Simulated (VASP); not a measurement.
VASP runs on Ba₂ZrO₄ (space group I4/mmm) share one base input (PBEsol GGA, plane waves, VASP's PBE PAW potentials (set 64)) and change the settings named in each case.

POSCAR:
```
Ba2ZrO4
13.556640
 -0.1550362037   0.1550362037   0.5000000000
  0.1550362037  -0.1550362037   0.5000000000
  0.1550362037   0.1550362037  -0.5000000000
Ba Zr O
2 1 4
Cartesian
  0.0000000000  -0.0000000000   0.6471700000
 -0.0000000000   0.0000000000   0.3528300000
  0.0000000000   0.0000000000   0.0000000000
  0.0000000000  -0.0000000000   0.8436200000
  0.0000000000  -0.0000000000   0.1563800000
  0.0000000000   0.1550362037   0.0000000000
  0.1550362037   0.0000000000   0.0000000000
```

KPOINTS:
```
K-points
0
G
 6 6 6
0 0 0
```

INCAR:
```
! general
SYSTEM  = Ba2ZrO4
PREC    = Accurate
ENCUT   = 400
LREAL   = F   ! projection in real space or not
LASPH   = T

! electronic loop
EDIFF   = 1E-6   ! SCF stop (eV)
NELM    = 100
ALGO    = Normal   ! blocked Davidson
LMAXMIX = 4   ! l cut-off of mixed one-centre charges

! smearing
ISMEAR  = 0
SIGMA   = 0.01   ! width (eV)

! functional
GGA     = PS   ! PBEsol

! ions
ISIF    = 2   ! forces and stress, cell fixed

! output
LWAVE   = F
LCHARG  = F
```

POTCAR, in this order: Ba_sv Zr_sv O (PBE.64 set). Program: vasp_std.

| change | E(σ→0) (eV/atom) | pressure (GPa) | gap on the mesh (eV) |
|---|---|---|---|
| base run | -8.0343 | -5.73 | 3.09 |
| GGA removed, POTCAR Ba_sv Zr_sv O (LDA.64 set) | -8.4298 | -8.65 | 3.05 |
| GGA_COMPAT = .FALSE., LNONCOLLINEAR = .TRUE., LSORBIT = .TRUE., MAGMOM = 0.0 0.0 0.0 0.0 0.0 0.0 0.0 0.0 0.0 0.0 0.0 0.0 0.0 0.0 0.0 0.0 0.0 0.0 0.0 0.0 0.0, program vasp_ncl | -8.0995 | -5.74 | 3.08 |
| KPOINTS 3×3×3 Γ-centred mesh | -8.0280 | -5.67 | 3.15 |
| LDAU = .TRUE., LDAUJ = 0 0 0, LDAUL = -1 2 -1, LDAUTYPE = 2, LDAUU = 0 1.0 0 | -7.9477 | -5.11 | 3.23 |
 Energies of different potentials or functionals have different zeros. At this cut-off the stress carries a Pulay error, which pulls relaxed volumes low.

The structure comes from a computed database's Ba2ZrO4 entry (I4/mmm); how it stands against other phases isn't given here. The cell was not relaxed at this level, and it may have been scaled.
